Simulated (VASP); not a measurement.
# TiRh (F-43m) in VASP: further runs, part 2 of 2

VASP 6.6.1.

**4. Relaxation of cell and atoms, r2SCAN, target pressure 5 GPa, at which the enthalpy is minimised**

This run uses another cell than the first one, of 18.30 Å³/atom.

Input file POSCAR:

```
TiRh
1.0
    0.0000000000      2.6350000000      2.6350000000
    2.6350000000      0.0000000000      2.6350000000
    2.6350000000      2.6350000000      0.0000000000
Ti Rh
1 1
Direct
    0.0000000000      0.0000000000      0.0000000000
    0.2500000000      0.2500000000      0.2500000000
```

Input file INCAR.step1:

```
  PREC = Accurate
  ENCUT = 550
  ISMEAR = 1
  SIGMA = 0.1
  LREAL = F
  LASPH = T
  NELM = 120
  GGA = PE
  ALGO = Normal
  EDIFF = 1E-5
  LWAVE = T
  LCHARG = F
  GGA_COMPAT = F
  IBRION = 2
  ISIF = 3
  EDIFFG = -0.005
  NELMIN = 4
  NSW = 100
```

Input file INCAR.step2:

```
  PREC = Accurate
  ENCUT = 550
  EDIFF = 1E-7
  ISMEAR = 1
  SIGMA = 0.1
  LREAL = F
  LASPH = T
  NELM = 120
  ALGO = Normal
  ISIF = 3
  LWAVE = F
  LCHARG = F
  METAGGA = R2SCAN
  LMIXTAU = T
  IBRION = 2
  NSW = 60
  EDIFFG = -0.02
  PSTRESS = 50.0
  ISTART = 1
  GGA_COMPAT = F
  NELMIN = 4
```

Input file KPOINTS:

```
Automatic mesh
0
Gamma
  7 7 7
```

Potentials or basis: VASP PAW PBE potentials, release 64 (Ti_sv, Rh_pv).

Launch:

```sh
cat potpaw_PBE.64/Ti_sv/POTCAR potpaw_PBE.64/Rh_pv/POTCAR > POTCAR
cp INCAR.step1 INCAR
mpirun -np 1 vasp_std > vasp.out
cp INCAR.step2 INCAR
mpirun -np 1 vasp_std > vasp.out
```

OUTCAR:

```text
PREC = Accurate
   ENCUT = 550
   EDIFF = 1E-7
   ISMEAR = 1
   LREAL = F
   LASPH = T
   NELM = 120
   ISIF = 3
   METAGGA = R2SCAN
   IBRION = 2
   NSW = 60
   EDIFFG = -0.02
   PSTRESS = 50.0
   ISTART = 1
   NELMIN = 4

 ion  position               nearest neighbor table
   1  0.000  0.000  0.000-   2 2.28   2 2.28   2 2.28   2 2.28
   2  0.250  0.250  0.250-   1 2.28   1 2.28   1 2.28   1 2.28

  LATTYP: Found a face centered cubic cell.
 ALAT       =     5.2700000000

  Lattice vectors:

 A1 = (   0.0000000000,   2.6350000000,   2.6350000000)
 A2 = (   2.6350000000,   0.0000000000,   2.6350000000)
 A3 = (   2.6350000000,   2.6350000000,   0.0000000000)

Analysis of symmetry for initial positions (statically):
=====================================================================
 Subroutine PRICEL returns:
 Original cell was already a primitive cell.

 Routine SETGRP: Setting up the symmetry group for a
 face centered cubic supercell.

 Subroutine GETGRP returns: Found 24 space group operations
 (whereof 24 operations were pure point group operations)
[... 142 lines left out ...]
 conjugate gradient relaxation of ions
 non-spin polarized calculation
 Methfessel and Paxton  Order N= 1 SIGMA  =   0.10
  energy-cutoff  :      550.00
  volume of cell :       36.59
 maximum number of plane-waves:      1086
 NGX is ok and might be reduce to    30
   NGX = 15   NGY = 15   NGZ = 15

--------------------------------------- Ionic step        1  -------------------------------------------

 number of electron      26.9999997 magnetization

 Free energy of the ion-electron system (eV)
  ---------------------------------------------------
  ext. energy  EPLUGINS =         0.00000000
  ---------------------------------------------------
  free energy    TOTEN  =       -36.01619847 eV

  energy without entropy =      -36.01600591  energy(sigma->0) =      -36.01613428

------------------------ aborting loop because EDIFF is reached ----------------------------------------

  FORCE on cell =-STRESS in cart. coord.  units (eV):
  Direction    XX          YY          ZZ          XY          YZ          ZX
  --------------------------------------------------------------------------------------
  -------------------------------------------------------------------------------------
  Total        5.2104760      5.2104760      5.2104760      0.0000000      0.0000000      0.0000000
  in kB      228.1477186    228.1477186    228.1477186      0.0000000      0.0000000      0.0000000
  external PRESSURE =     178.1477186 kB  Pullay stress =      50.0000000 kB
[... 101 lines left out ...]
--------------------------------------- Ionic step        4  -------------------------------------------

 number of electron      26.9999999 magnetization

 Free energy of the ion-electron system (eV)
  ---------------------------------------------------
  ext. energy  EPLUGINS =         0.00000000
  ---------------------------------------------------
  free energy    TOTEN  =       -36.38023094 eV

  energy without entropy =      -36.37893096  energy(sigma->0) =      -36.37979761

 E-fermi :   6.4454     XC(G=0): -11.4961

 val. band max:        6.4139402042   @ k =   0.2857   0.2857   0.0000
 cond. band min:       6.4564150130   @ k =   0.4286   0.2857   0.1429
 fundamental gap:      0.0424748088
 Fermi energy:         6.4454468123

 k-point     1 :       0.0000    0.0000    0.0000
  band No.  band energies     occupation
      1     -53.0035      2.00000
      2     -41.1696      2.00000
      3     -41.1696      2.00000
      4     -41.1696      2.00000
      5     -28.2313      2.00000
      6     -28.2313      2.00000
[... 422 lines left out ...]
  energy  without entropy=      -36.3789309553  energy(sigma->0) =      -36.37979761

  enthalpy is  TOTEN    =       -35.0988456407 eV   P V=        1.2813852950

 reached required accuracy - stopping structural energy minimisation
```

OUTCAR.step1:

```text
PREC = Accurate
   ENCUT = 550
   ISMEAR = 1
   LREAL = F
   LASPH = T
   NELM = 120
   GGA = PE
   EDIFF = 1E-5
   IBRION = 2
   ISIF = 3
[... 790 lines left out ...]
 cond. band min:       5.7904259355   @ k =   0.4286   0.2857   0.1429
 fundamental gap:      0.0198317681
 Fermi energy:         5.7829752205

 k-point     1 :       0.0000    0.0000    0.0000
  band No.  band energies     occupation
      1     -51.4070      2.00000
      2     -40.2450      2.00000
      3     -40.2450      2.00000
      4     -40.2450      2.00000
      5     -27.6516      2.00000
      6     -27.6516      2.00000
[... 418 lines left out ...]
  FREE ENERGIE OF THE ION-ELECTRON SYSTEM (eV)
  ---------------------------------------------------
  free  energy   TOTEN  =       -14.3561353408 eV

  energy  without entropy=      -14.3530472285  energy(sigma->0) =      -14.35510597

 reached required accuracy - stopping structural energy minimisation
```

Wall time 5.3 min (1 thread of Intel Xeon 6975P-C (Granite Rapids), shared host); peak memory 0.18 GiB.

Results:

```
Free energy                                                : -36.3802 eV
Relaxed volume                                             : 20.53 Å³/atom
Relaxed cell                                               : a = 3.872 Å, b = 3.872 Å, c = 3.872 Å, α = 60.00°, β = 60.00°, γ = 60.00°
Space group after relaxing (to 0.1 Å)                      : F-43m (No. 216)
Energy change on relaxing (the run minimises the enthalpy) : -182.0 meV/atom
Ionic steps                                                : 4
Pressure after relaxing                                    : 4.9 GPa
Band gap on the k mesh                                     : zero (an odd number of electrons rules out a gap without spin polarisation)
```

Step by step:
```csv
step,energy change (eV),largest force (eV/Å),pressure (GPa),volume (Å³)
1,0.0000,0.0000,22.81,36.59
2,-0.2019,0.0000,-9.81,48.46
3,-0.3690,0.0000,4.43,41.23
4,-0.3640,0.0000,4.93,41.06
```

Final structure:
```cif
data_structure
_symmetry_space_group_name_H-M 'P 1'
_symmetry_Int_Tables_number 1
_cell_length_a 3.8724
_cell_length_b 3.8724
_cell_length_c 3.8724
_cell_angle_alpha 60.000
_cell_angle_beta 60.000
_cell_angle_gamma 60.000
_cell_volume 41.06
loop_
_atom_site_label
_atom_site_type_symbol
_atom_site_fract_x
_atom_site_fract_y
_atom_site_fract_z
_atom_site_occupancy
Ti1 Ti 0.00000 0.00000 0.00000 1
Rh1 Rh 0.25000 0.25000 0.25000 1
```

Levels at points of the mesh, in eV from the Fermi level:
```
           k point  band 10  band 11  band 12  band 13  band 14  band 15  band 16  band 17
(0.00, 0.00, 0.00)    -3.09    -2.81    -2.81    -2.81     0.91     0.91     0.91     3.05
```

Caveat: the cell is relaxed towards a set pressure, so the run minimises the enthalpy, not the energy; the PAW data sets were made with another functional, which shifts forces and pressure a little.

**5. Relaxation of cell and atoms, r2SCAN, target pressure 10 GPa, at which the enthalpy is minimised**

This run uses another cell than the first one, of 18.30 Å³/atom.

POSCAR is that of step 4.

Input file INCAR.step1:

```
SYSTEM = TiRh
PREC = Accurate
ENCUT = 550
ISMEAR = 1
SIGMA = 0.1
LREAL = .FALSE.
LASPH = .TRUE.
NELM = 120
GGA = PE
ALGO = Normal
EDIFF = 1E-5
LWAVE = .TRUE.
LCHARG = .FALSE.
GGA_COMPAT = .FALSE.
IBRION = 2
ISIF = 3
EDIFFG = -0.005
NELMIN = 4
NSW = 100
```

Input file INCAR.step2:

```
SYSTEM = TiRh
PREC = Accurate
ENCUT = 550
EDIFF = 1E-7
ISMEAR = 1
SIGMA = 0.1
LREAL = .FALSE.
LASPH = .TRUE.
NELM = 120
ALGO = Normal
ISIF = 3
LWAVE = .FALSE.
LCHARG = .FALSE.
METAGGA = R2SCAN
LMIXTAU = .TRUE.
IBRION = 2
NSW = 60
EDIFFG = -0.02
PSTRESS = 100.0
ISTART = 1
GGA_COMPAT = .FALSE.
NELMIN = 4
```

Input file KPOINTS:

```
Automatic mesh
0
G
  7 7 7
  0 0 0
```

Launch:

```sh
cat potpaw_PBE.64/Ti_sv/POTCAR potpaw_PBE.64/Rh_pv/POTCAR > POTCAR
cp INCAR.step1 INCAR
mpirun -np 1 vasp_std > vasp.out
cp INCAR.step2 INCAR
mpirun -np 1 vasp_std > vasp.out
```

Wall time 4.1 min (1 thread of Intel Xeon 6975P-C (Granite Rapids), shared host); peak memory 0.18 GiB.

It converged, with:

| Property | Result |
| --- | --- |
| Free energy | -36.3100 eV |
| Relaxed volume | 19.77 Å³/atom |
| Relaxed cell | a = 3.824 Å, b = 3.824 Å, c = 3.824 Å, α = 60.00°, β = 60.00°, γ = 60.00° |
| Space group after relaxing (to 0.1 Å) | F-43m (No. 216) |
| Energy change on relaxing (the run minimises the enthalpy) | -146.9 meV/atom |
| Ionic steps | 4 |
| Pressure after relaxing | 10.0 GPa |
| Band gap on the k mesh | zero (an odd number of electrons rules out a gap without spin polarisation) |

The path:
| step | energy change (eV) | largest force (eV/Å) | pressure (GPa) | volume (Å³) |
| --- | --- | --- | --- | --- |
| 1 | 0.0000 | 0.0000 | 22.81 | 36.59 |
| 2 | -0.3629 | 0.0000 | -4.32 | 44.90 |
| 3 | -0.3000 | 0.0000 | 9.60 | 39.64 |
| 4 | -0.2938 | 0.0000 | 9.96 | 39.53 |

Final structure:
```
Ti Rh
1.0
     0.00000    2.70382    2.70382
     2.70382    0.00000    2.70382
     2.70382    2.70382    0.00000
Ti Rh
1 1
Direct
  0.00000 0.00000 0.00000
  0.25000 0.25000 0.25000
```

Levels at points of the mesh, in eV from the Fermi level:
```tsv
k point	band 10	band 11	band 12	band 13	band 14	band 15	band 16	band 17
(0.00, 0.00, 0.00)	-3.26	-2.92	-2.92	-2.92	0.94	0.94	0.94	3.19
```

Caveat: the cell is relaxed towards a set pressure, so the run minimises the enthalpy, not the energy; the PAW data sets were made with another functional, which shifts forces and pressure a little.

**6. Relaxation of cell and atoms, r2SCAN, target pressure 20 GPa, at which the enthalpy is minimised**

This run uses another cell than the first one, of 18.30 Å³/atom.

POSCAR is that of step 5.

Input file INCAR.step1:

```
SYSTEM = TiRh
PREC = Accurate ; ENCUT = 550
ISMEAR = 1 ; SIGMA = 0.1
LREAL = .False. ; LASPH = .True.
NELM = 120 ; GGA = PE
ALGO = Normal ; EDIFF = 1E-5
LWAVE = .True. ; LCHARG = .False.
GGA_COMPAT = .False. ; IBRION = 2
ISIF = 3 ; EDIFFG = -0.005
NELMIN = 4 ; NSW = 100
```

Input file INCAR.step2:

```
SYSTEM = TiRh
PREC = Accurate ; ENCUT = 550
EDIFF = 1E-7 ; ISMEAR = 1
SIGMA = 0.1 ; LREAL = .False.
LASPH = .True. ; NELM = 120
ALGO = Normal ; ISIF = 3
LWAVE = .False. ; LCHARG = .False.
METAGGA = R2SCAN ; LMIXTAU = .True.
IBRION = 2 ; NSW = 60
EDIFFG = -0.02 ; PSTRESS = 200.0
ISTART = 1 ; GGA_COMPAT = .False.
NELMIN = 4
```

Input file KPOINTS:

```
regular mesh
0
Gamma
  7 7 7
  0 0 0
```

Potentials or basis: VASP PAW PBE potentials, release 64 (Ti_sv, Rh_pv).

Launch:

```sh
cat potpaw_PBE.64/Ti_sv/POTCAR potpaw_PBE.64/Rh_pv/POTCAR > POTCAR
cp INCAR.step1 INCAR
mpirun -np 1 vasp_std > vasp.out
cp INCAR.step2 INCAR
mpirun -np 1 vasp_std > vasp.out
```

Run time: 3.3 min. Hardware: 1 thread of Intel Xeon 6975P-C (Granite Rapids), shared host; peak memory 0.19 GiB.

Results (log left out):

| Property | Result |
| --- | --- |
| Free energy | -36.0914 eV |
| Relaxed volume | 18.58 Å³/atom |
| Relaxed cell | a = 3.745 Å, b = 3.745 Å, c = 3.745 Å, α = 60.00°, β = 60.00°, γ = 60.00° |
| Space group after relaxing (to 0.1 Å) | F-43m (No. 216) |
| Energy change on relaxing (the run minimises the enthalpy) | -37.6 meV/atom |
| Ionic steps | 3 |
| Pressure after relaxing | 20.0 GPa |
| Band gap on the k mesh | zero (an odd number of electrons rules out a gap without spin polarisation) |

The path:
| step | energy change (eV) | largest force (eV/Å) | pressure (GPa) | volume (Å³) |
| --- | --- | --- | --- | --- |
| 1 | 0.0000 | 0.0000 | 22.81 | 36.59 |
| 2 | -0.2008 | 0.0000 | 14.71 | 38.32 |
| 3 | -0.0752 | 0.0000 | 19.99 | 37.15 |

Final structure:
```
Ti Rh
1.0
     0.00000    2.64846    2.64846
     2.64846    0.00000    2.64846
     2.64846    2.64846    0.00000
Ti Rh
1 1
Cartesian
  0.0000 0.0000 0.0000
  1.3242 1.3242 1.3242
```

Levels at points of the mesh, in eV from the Fermi level:
| k point | band 11 | band 12 | band 13 | band 14 | band 15 | band 16 |
| --- | --- | --- | --- | --- | --- | --- |
| (0.00, 0.00, 0.00) | -3.10 | -3.10 | -3.10 | 0.99 | 0.99 | 0.99 |

Caveat: the cell is relaxed towards a set pressure, so the run minimises the enthalpy, not the energy; the PAW data sets were made with another functional, which shifts forces and pressure a little.

**7. Summary**

| task | cell | gap on the mesh (eV) | pressure (GPa) |
| --- | --- | --- | --- |
| single point | a = 3.922 Å, angles 60.0°, 2 atoms | none | 0.6 |
| relaxation of cell and atoms | relaxed from a = 3.726 Å, angles 60.0°, 2 atoms | none | -0.1 |
| relaxation of cell and atoms | relaxed to 5 GPa from a = 3.726 Å, angles 60.0°, 2 atoms | none | 4.9 |
| relaxation of cell and atoms | relaxed to 10 GPa from a = 3.726 Å, angles 60.0°, 2 atoms | none | 10.0 |
| relaxation of cell and atoms | relaxed to 20 GPa from a = 3.726 Å, angles 60.0°, 2 atoms | none | 20.0 |

Alike in all rows: level r2SCAN; potentials or basis VASP PAW PBE potentials, release 64 (Ti_sv, Rh_pv); no spin polarisation; k mesh 7 × 7 × 7; cutoff (eV) 550; smearing methfessel-paxton 0.1 eV.

Caveats: the PAW data sets were made with another functional, which shifts forces and pressure a little; the cell is relaxed towards a set pressure, so the run minimises the enthalpy, not the energy (at least some runs); the volume moved by over 15 % at a fixed basis, so the end points are rough (at least some runs).

Total energies depend on the potentials used, so only differences within one code and one set of settings carry meaning.

The gap in the log of VASP goes by the Fermi energy; the results here count the filled bands.